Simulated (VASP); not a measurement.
Energy against volume of ZrN (rock salt). Computed with vdW-DF2, VASP's PBE PAW potentials (set 64) (plane waves; VASP 6.6.1).

```json
[
 {"V (Å³/atom)": "12.085", "E (eV/atom)": "-7.60966"},
 {"V (Å³/atom)": "12.471", "E (eV/atom)": "-7.63687"},
 {"V (Å³/atom)": "12.857", "E (eV/atom)": "-7.64544"},
 {"V (Å³/atom)": "13.242", "E (eV/atom)": "-7.63814"},
 {"V (Å³/atom)": "13.628", "E (eV/atom)": "-7.61730"}
]
```

Task: Fit a third-order Birch-Murnaghan equation of state.

Result: 
```
Quantity                                        Result
---------------------------------------  -------------
volume per atom                          12.86 Å³/atom
bulk modulus                                 2190 kbar
pressure derivative of the bulk modulus           4.32
lattice constant a                             4.686 Å
```

The compound is ZrN in the rock salt structure. It was relaxed first, which changed the volume by +7 %.
